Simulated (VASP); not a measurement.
Given:

```xyz
8
Lattice="-2.7754 2.7754 5.4976 2.7754 -2.7754 5.4976 2.7754 2.7754 -5.4976" Properties=species:S:1:pos:R:3 pbc="T T T"
Ga     0.0000     0.0000     5.4976
Ga     2.7754     0.0000     2.7488
Cu     0.0000     0.0000     0.0000
Cu     0.0000     2.7754     2.7488
Se     1.4265     1.3877     6.8720
Se     4.1630     1.3489    -1.3744
Se     1.3489     1.3877     1.3744
Se    -1.3877     1.4265     4.1232
```

Calculation: PBE GGA, VASP's PBE PAW potentials (set 64) (plane waves; VASP). Settings: 500 eV cut-off, 8×8×8 Γ-centred mesh, first-order Methfessel-Paxton smearing of 0.10 eV, potentials Ga_d Cu Se.

Energy and stress use the plane-wave basis of the starting cell.

Problem. The ions, cell shape and volume at an external pressure of 10.0 GPa are relaxed. Which structure does the run end with?

Solution. 
```xyz
8
Lattice="-2.7261 2.7261 5.4011 2.7261 -2.7261 5.4011 2.7261 2.7261 -5.4011" Properties=species:S:1:pos:R:3 pbc="T T T"
Ga     0.0000     0.0000     5.4011
Ga     2.7261     0.0000     2.7005
Cu     5.4521     0.0000     0.0000
Cu     0.0000     2.7261     2.7005
Se     1.4051     1.3630     6.7513
Se     4.0891     1.3210    -1.3503
Se     1.3210     1.3630     1.3503
Se    -1.3630     1.4051     4.0508
```
Space group I-42d (122), at a tolerance of 0.03 Å.

Problem. How do energy and volume change from the first to the last step?

Solution. The energy (σ→0) changes by +50.6 meV/atom and the volume by -5.2 %, in 7 ionic steps.

| step | E(σ→0) (eV) | max force (eV/Å) | pressure (GPa) | volume (Å³) |
|---|---|---|---|---|
| 1 | -30.9497 | 0.002 | 4.96 | 169.38 |
| 2 | -30.0008 | 0.098 | 15.15 | 153.57 |
| 3 | -30.5464 | 0.052 | 9.97 | 160.58 |
| 4 | -30.5356 | 0.053 | 10.12 | 160.41 |
| 5 | -30.5565 | 0.022 | 9.87 | 160.74 |
| 6 | -30.5542 | 0.025 | 9.90 | 160.70 |
| 7 | -30.5449 | 0.004 | 10.00 | 160.55 |

The compound is CuGaSe2 in the chalcopyrite structure. This run relaxes it under an external pressure of 10 GPa. Symmetry was kept, so distortions that lower it aren't found.
